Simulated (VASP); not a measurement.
Input:

```yaml
crystal:
  lattice:
    - [2.13387, -3.69596, 0.00000]
    - [2.13387, 3.69596, 0.00000]
    - [0.00000, 0.00000, 5.82244]
  atoms:
    - { symbol: Mn, position: [0.00000, 0.00000, 0.50000], spin: -3.4 }
    - { symbol: Mn, position: [0.00000, 0.00000, 0.00000], spin: -3.4 }
    - { symbol: Sb, position: [0.33333, 0.66667, 0.25000], spin: 0.1 }
    - { symbol: Sb, position: [0.66667, 0.33333, 0.75000], spin: 0.1 }
```

All values below come from vdW-DF2, VASP's PBE PAW potentials (set 64) (plane waves; VASP). Numerical set-up: 520 eV cut-off, Gaussian smearing of 0.050 eV, potentials Mn_pv Sb.

Unless said otherwise, spin-orbit coupling is left out, though it shifts the bands of the heavy elements here.

Problem. Predict the cell moment, band gap (along the path) with the smallest direct gap where there is one.

Solution. 
band gap (along the path): none (metal, semimetal or under 0.01 eV)
cell moment: -6.74 μB

Only differences to runs with the same potentials and settings are physical.

The compound is MnSb in the NiAs type structure. It was relaxed first, which changed the volume by +7 %.
